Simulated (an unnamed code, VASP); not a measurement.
# Si (Si strained to the junction's net): VASP beside the unnamed code, part 2 of 2

Wanted: the spread between two codes on one cell, functional and k mesh. Of the first pair: The structure shown is the start of the unnamed-code relaxation below; VASP solves that cell, so the two are compared at the walk's first step.

VASP 6.6.1 and the unnamed code.

So far: Starting point; the unnamed code: relaxation, PBE with D3(BJ); VASP: single point, PBE with D3(BJ), start cell, pair 1.

## (3) VASP: single point, PBE with D3(BJ), start cell, pair 1 (continued)

Level of this step: PBE with D3(BJ); plane waves and PAW (Si) (VASP).

Numbers of over 12 decimals in the logs are rounded to 6 here.

From OUTCAR (step 3):

```text
ion  position               nearest neighbor table
   1  0.000  0.000  0.000-   6 2.36   6 2.36   6 2.36   2 2.37
   2  0.000  0.000  0.250-   3 2.36   3 2.36   3 2.36   1 2.37
   3  0.333  0.667  0.333-   2 2.36   2 2.36   2 2.36   4 2.37
   4  0.333  0.667  0.583-   5 2.36   5 2.36   5 2.36   3 2.37
   5  0.667  0.333  0.667-   4 2.36   4 2.36   4 2.36   6 2.37
   6  0.667  0.333  0.917-   1 2.36   1 2.36   1 2.36   5 2.37

  LATTYP: Found a hexagonal cell.
 ALAT       =     3.8600000000
 C/A-ratio  =     2.4579841969

 Subroutine GETGRP returns: Found 12 space group operations
 (whereof  6 operations were pure point group operations)

The static configuration has the point symmetry C_3v.
 The point group associated with its full space group is D_3d.

 Found     50 irreducible k-points:

   k-points           NKPTS =     50   k-points in BZ     NKDIM =     50   number of bands    NBANDS=     18

   dimension x,y,z NGX =    28 NGY =   28 NGZ =   64
   dimension x,y,z NGXF=    56 NGYF=   56 NGZF=  128

   ENCUT  =  400.0 eV  29.40 Ry    5.42 a.u.   6.29  6.29 15.47*2*pi/ulx,y,z

   NELECT =      24.0000    total number of electrons

 k-points in reciprocal lattice and weights: Automatic mesh
   0.00000000  0.00000000  0.00000000       0.002
   0.08333333  0.00000000  0.00000000       0.014
   0.16666667 -0.00000000  0.00000000       0.014
   0.25000000 -0.00000000  0.00000000       0.014
   0.33333333  0.00000000  0.00000000       0.014
   0.41666667 -0.00000000  0.00000000       0.014
   0.50000000 -0.00000000  0.00000000       0.007
   0.08333333  0.08333333  0.00000000       0.014
   0.16666667  0.08333333  0.00000000       0.028
[...]
-0.25000000 -0.41666667  0.33333333       0.028
   0.33333333  0.33333333  0.33333333       0.009

 average (electrostatic) potential at core
       1 -83.4609       2 -83.4609       3 -83.4609       4 -83.4609       5 -83.4609
       6 -83.4609

 E-fermi :   5.9536

 k-point     1 :       0.0000    0.0000    0.0000
  band No.  band energies     occupation
    ...
      8       4.6656      1.99999
      9       4.6656      1.99999
     10       5.6299      1.92443
     11       5.6376      1.91860
     12       5.6376      1.91860
     13       7.3645      0.00000
     14       7.3645      0.00000
     15       8.1562      0.00000
     16       8.2106      0.00000
     17       8.2106      0.00000
    ...

 k-point     2 :       0.0833    0.0000    0.0000
  band No.  band energies     occupation
    ...
      8       4.3148      2.00000
      9       4.7647      1.99999
     10       4.9125      1.99994
     11       5.4246      1.98996
     12       5.5218      1.97369
     13       7.8441      0.00000
     14       7.8774      0.00000
     15       8.1917      0.00000
     16       8.3031      0.00000
     17       8.5009      0.00000
    ...

 k-point     3 :       0.1667   -0.0000    0.0000
  band No.  band energies     occupation
    ...
      8       3.5918      2.00000
      9       3.8668      2.00000
     10       4.6044      2.00000
     11       4.9876      1.99987
     12       5.2063      1.99886
     13       7.6599      0.00000
     14       8.1272      0.00000
     15       8.2905      0.00000
     16       8.4830      0.00000
     17       9.1192      0.00000
    ...

 Edisp (eV)   -1.85038

  Total      -1.47613    -1.47613    -2.01349    -0.00000     0.00000     0.00000
  in kB     -19.31810   -19.31810   -26.35047    -0.00000     0.00000     0.00000
  external pressure =      -21.66 kB  Pullay stress =        0.00 kB

  energy-cutoff  :      400.00
  volume of cell :      122.43
      direct lattice vectors                 reciprocal lattice vectors
     3.860000000  0.000000000  0.000000000     0.259067358  0.149572611  0.000000000
    -1.930000000  3.342858000  0.000000000     0.000000000  0.299145222  0.000000000
     0.000000000  0.000000000  9.487819000     0.000000000  0.000000000  0.105398301

 POSITION                                       TOTAL-FORCE (eV/Angst)
 -----------------------------------------------------------------------------------
      0.00000      0.00000      0.00000        -0.000000      0.000000      0.035509
      0.00000      0.00000      2.37195        -0.000000     -0.000000     -0.035509
     -0.00000      2.22857      3.16261         0.000000      0.000000      0.035509
     -0.00000      2.22857      5.53456         0.000000      0.000000     -0.035509
      1.93000      1.11429      6.32521         0.000000     -0.000000      0.035509
      1.93000      1.11429      8.69717        -0.000000      0.000000     -0.035509
 -----------------------------------------------------------------------------------
    total drift:                                0.000000     -0.000000     -0.000000

  FREE ENERGIE OF THE ION-ELECTRON SYSTEM (eV)
  ---------------------------------------------------
  free  energy   TOTEN  =       -34.3988698286 eV

  energy  without entropy=      -34.3966360630  energy(sigma->0) =      -34.39775295

 total charge
# of ion       s       p       d       tot
------------------------------------------
    1        0.751   0.929   0.000   1.680
    2        0.751   0.929   0.000   1.680
    3        0.751   0.929   0.000   1.680
    4        0.751   0.929   0.000   1.680
    5        0.751   0.929   0.000   1.680
    6        0.751   0.929   0.000   1.680
--------------------------------------------------
tot          4.507   5.574   0.000  10.080

[... 3 further parts left out ...]
```

The run ends at a pressure of -2.17 GPa, with forces up to 0.036 eV/Å.

## (4) Comparison

Known differences besides the potentials themselves: the cutoff is 420 eV in the unnamed code and 400 eV in VASP. Total energies have different zeros and are not compared.

Forces (eV/Å; atoms numbered as in POSCAR):

| atom | unnamed code x, y, z | VASP x, y, z |
| --- | --- | --- |
| Si1 | 0.000, 0.000, 0.036 | 0.000, 0.000, 0.036 |
| Si2 | 0.000, 0.000, -0.036 | 0.000, 0.000, -0.036 |
| Si3 | 0.000, 0.000, 0.036 | 0.000, 0.000, 0.036 |
| Si4 | 0.000, 0.000, -0.036 | 0.000, 0.000, -0.036 |
| Si5 | 0.000, 0.000, 0.036 | 0.000, 0.000, 0.036 |
| Si6 | 0.000, 0.000, -0.036 | 0.000, 0.000, -0.036 |

The forces differ by 0.1 meV/Å r.m.s., which is 0.6 % of the r.m.s. force of 0.021 eV/Å (both taken over all components).

## (5) the unnamed code: relaxation, PBE with D3(BJ)

This run makes the geometry at which the two programs are then compared. The cell compared in this pair holds 120.81 Å³, against 122.43 Å³ for the pair before.

The structure compared here is the end of the unnamed-code relaxation.

This is the run of step 2 again, met here at its other cell.

## (6) VASP: single point, PBE with D3(BJ), cell relaxed in part, pair 2

The same cell, functional, mesh and smearing now go to VASP, with its own data sets.

INCAR reads:

```
SYSTEM = Si
PREC = Accurate
ENCUT = 500
EDIFF = 1E-06
NELM = 120
ISMEAR = -1
SIGMA = 0.1
LREAL = .FALSE.
ALGO = Normal
GGA = PE
IVDW = 12
NBANDS = 18
LORBIT = 11
LWAVE = .FALSE.
LCHARG = .FALSE.
ISIF = 2
LASPH = .TRUE.
GGA_COMPAT = .FALSE.
EFERMI = MIDGAP
KPAR = 2
```

POSCAR reads:

```
Si
1.0
    3.8600000000      0.0000000000      0.0000000000
   -1.9300000000      3.3428580586      0.0000000000
    0.0000000000      0.0000000000      9.3627127569
Si
6
Direct
    0.0000000000      0.0000000000      0.9995527051
    0.0000000000      0.0000000000      0.2504472949
    0.3333333333      0.6666666667      0.3328860385
    0.3333333333      0.6666666667      0.5837806282
    0.6666666667      0.3333333333      0.6662193718
    0.6666666667      0.3333333333      0.9171139615
```

KPOINTS reads:

```
Automatic mesh
0
Gamma
12 12 3
0 0 0
```

The projector-augmented-wave data sets are Si (PBE family, release 64).

Command:

```console
mpirun -np 2 vasp_std
```

What it wrote:

```text
[... set-up lines as in an earlier step ...]
 entering main loop
       N       E                     dE             d eps       ncg     rms          rms(c)
DAV:   1     0.486716550162E+02    0.48672E+02   -0.91179E+03  1800   0.104E+03
DAV:   2    -0.295833588043E+02   -0.78255E+02   -0.76043E+02  2300   0.150E+02
DAV:   3    -0.330298423765E+02   -0.34465E+01   -0.34166E+01  2440   0.301E+01
DAV:   4    -0.330683415985E+02   -0.38499E-01   -0.38457E-01  2436   0.389E+00
[...]
DAV:  11    -0.325383492793E+02    0.15461E-05   -0.37052E-06  2596   0.111E-02    0.110E-02
DAV:  12    -0.325383509620E+02   -0.16826E-05   -0.22121E-06  1982   0.905E-03    0.230E-03
DAV:  13    -0.325383507008E+02    0.26120E-06   -0.12148E-07  1244   0.200E-03
   1 F= -.34412731E+02 E0= -.34411429E+02  d E =-.260381E-02
```

OUTCAR, selected parts (step 6):

```text
 Edisp (eV)   -1.87438

  Total      -1.16056    -1.16056    -0.06148    -0.00000     0.00000     0.00000
  in kB     -15.39120   -15.39120    -0.81532    -0.00000     0.00000     0.00000
  external pressure =      -10.53 kB  Pullay stress =        0.00 kB

 POSITION                                       TOTAL-FORCE (eV/Angst)
 -----------------------------------------------------------------------------------
      0.00000      0.00000      9.35852         0.000000     -0.000000     -0.000136
      0.00000      0.00000      2.34487        -0.000000      0.000000      0.000136
     -0.00000      2.22857      3.11672         0.000000      0.000000     -0.000136
     -0.00000      2.22857      5.46577         0.000000      0.000000      0.000136
      1.93000      1.11429      6.23762         0.000000     -0.000000     -0.000136
      1.93000      1.11429      8.58667        -0.000000      0.000000      0.000136
 -----------------------------------------------------------------------------------
    total drift:                               -0.000000      0.000000     -0.000000

  FREE ENERGIE OF THE ION-ELECTRON SYSTEM (eV)
  ---------------------------------------------------
  free  energy   TOTEN  =       -34.4127313956 eV

  energy  without entropy=      -34.4101275833  energy(sigma->0) =      -34.41142949

[... 1 part as in an earlier step ...]

[... 2 further parts left out ...]
[key lines of the parts left out:]
E-fermi :   6.0760
```

The run ends at a pressure of -1.05 GPa, with forces up to 1.4e-4 eV/Å.

## (7) Differences

What differs besides the data sets and the points named for the pairs above, as far as they apply: the cutoff is 420 eV in the unnamed code and 500 eV in VASP; the unnamed code's pressure holds a Pulay correction, VASP's none. Total energies have different zeros and are not compared.

Compared:

| quantity | unnamed code | VASP | difference |
| --- | --- | --- | --- |
| pressure (GPa) | -0.97 | -1.05 | +0.08 |
| gap on the k mesh (eV) | 0.612 | 0.614 | -0.001 |

A gap on the mesh is an upper bound, since the band edges may lie between its points.

## (8) Outcome

| Property | Result |
| --- | --- |
| r.m.s. force difference (single point, PBE with D3(BJ), start cell, pair 1) | 0.13 meV/Å |
| difference in gap on the k mesh (single point, PBE with D3(BJ), cell relaxed in part, pair 2) | -0.0014 eV |

**Reading.** The difference in gap on the k mesh is -0.0014 eV (single point, PBE with D3(BJ), cell relaxed in part, pair 2), within the 0.08 eV picked in this series as the mark of a large difference. Such differences can come from data sets, numerical settings and the points named under the comparisons, not from the functional's error against experiment.

[Lines on the potential files, build, host, timing and source positions are cut from VASP's logs without a mark.]

[Logs are printed without paths, hosts, clocks, repeated set-up lines and the standing remarks that a program may print on its own settings, such as how far it seeks lower states.]

[Hosts, paths, dates, database ids (printed as entryN), source tags and the programs' standing remarks are cut or masked in the printed files.]

[VASP runs that did not converge can be left out without a line of their own.]
